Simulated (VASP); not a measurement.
Level of theory: rev-vdW-DF2, VASP's PBE PAW potentials (set 64) (plane waves; VASP).

Input for VASP

File KPOINTS:
```
Automatic mesh
0
Gamma
8 8 8
0 0 0
```

### INCAR
```
SYSTEM = Pt3Ti
PREC = Accurate
ENCUT = 520
EDIFF = 1E-7
NELM = 100
ALGO = Normal
LREAL = .FALSE.
LASPH = .TRUE.
ISMEAR = 1
SIGMA = 0.1
GGA = MK
PARAM1 = 0.1234568
PARAM2 = 0.7114
ZAB_VDW = -1.8867
LUSE_VDW = .TRUE.
AGGAC = 0.0
LMAXMIX = 6
LWAVE = .FALSE.
LCHARG = .FALSE.
ISIF = 2
```

### POSCAR
```
Pt3Ti
3.9668810
  0.9999999178   0.0000000000   0.0000000000
  0.0000000000   0.9999999178   0.0000000000
  0.0000000000   0.0000000000   0.9999999178
Ti Pt
1 3
Cart
  0.0000000000   0.0000000000   0.0000000000
  0.0000000000   0.4999999589   0.4999999589
  0.4999999589   0.0000000000   0.4999999589
  0.4999999589   0.4999999589   0.0000000000
```

POTCAR, in this order: Ti_sv Pt (PBE.64 set). Program: vasp_std.

### Question
What will the output report for the number of irreducible k-points (NKPTS), largest plane-wave count, number of space-group operations, FFT grid (NGX, NGY, NGZ)?

### Answer

| Quantity | Result |
|---|---|
| number of irreducible k-points (NKPTS) | 35 |
| largest plane-wave count | 1743 |
| number of space-group operations | 48 |
| FFT grid (NGX, NGY, NGZ) | 30 × 30 × 30 |

The compound is Pt3Ti in the L1_2 structure. This cell is one point of a volume scan, at 1.03 of the reference volume.
